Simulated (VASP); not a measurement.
Calculation: PBEsol GGA + U (Dudarev), VASP's PBE PAW potentials (set 64) (plane waves; VASP).

Input for VASP

**INCAR**
```
LDAUJ = 0 0 0
LMAXMIX = 6
LDAUU = 0 4.0 0
LASPH = T   # aspherical one-centre terms
ENCUT = 400
NELM = 100
ISIF = 2   # forces and stress, cell fixed
ISMEAR = 0   # Gaussian
SIGMA = 0.01
LDAU = T
LCHARG = F
LWAVE = F
PREC = Accurate
LDAUTYPE = 2   # Dudarev
SYSTEM = LiTaO3
ALGO = Normal   # blocked Davidson
EDIFF = 1E-6
GGA = PS   # PBEsol
LDAUL = -1 2 -1
LREAL = F
```

File POSCAR:
```
LiTaO3
1
    2.5061430000     1.4469220000     4.4962840000
   -2.5061430000     1.4469220000     4.4962840000
    0.0000000000    -2.8938440000     4.4962840000
Li Ta O
2 2 6
Direct
  0.7167800000   0.7167800000   0.7167800000
  0.2167800000   0.2167800000   0.2167800000
  0.0005430000   0.0005430000   0.0005430000
  0.5005430000   0.5005430000   0.5005430000
  0.7755300000   0.3856900000   0.1332700000
  0.1332700000   0.7755300000   0.3856900000
  0.3856900000   0.1332700000   0.7755300000
  0.6332700000   0.8856900000   0.2755300000
  0.8856900000   0.2755300000   0.6332700000
  0.2755300000   0.6332700000   0.8856900000
```

### KPOINTS
```
K-points
0
G
4 4 4
```

POTCAR, in this order: Li_sv Ta_pv O (PBE.64 set). Program: vasp_std.

Q: What will the output report for the number of irreducible k-points (NKPTS), largest plane-wave count, number of space-group operations, FFT grid (NGX, NGY, NGZ)?

A: 
The number of irreducible k-points (NKPTS) is 13 and the largest plane-wave count is 1794. The number of space-group operations comes out as 6 and the FFT grid (NGX, NGY, NGZ) is 36 × 36 × 36.

The structure is a computed database's LiTaO3 entry (R3c) with its cell scaled, here compressed to a pressure of about 19 GPa; how it stands against other phases isn't given here. The cell was not relaxed at this level. The run is one of a series of settings (LDAU = .TRUE., LDAUJ = 0 0 0, LDAUL = -1 2 -1, LDAUTYPE = 2, LDAUU = 0 4.0 0 against the base run), some of them coarse on purpose.
